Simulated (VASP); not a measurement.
Method: r2SCAN meta-GGA, VASP's PBE PAW potentials (set 64) (plane waves; VASP 6.6.1). For the first row: Settings: 400 eV cut-off, 12×12×8 Γ-centred mesh, tetrahedra with Blöchl corrections, potentials Ge_d Pd.

```tsv
system	energy (eV/atom)
GePd (relaxed from the CrB structure, space group Cmcm)	-18.5522
Ge (diamond)	-13.8670
Pd (fcc)	-22.9475
```

The references are the elements' solids at the same level; no temperature or zero-point terms are added.

The GePd cell is hypothetical: the real compound has the MnP structure (Pnma), which was not run here.

What is the formation energy per atom of GePd in this hypothetical Cmcm cell?

The references average (2×(-13.8670) + 2×(-22.9475))/4 = -18.4073 eV, so the formation energy is -18.5522 − (-18.4073) = -0.145 eV/atom.
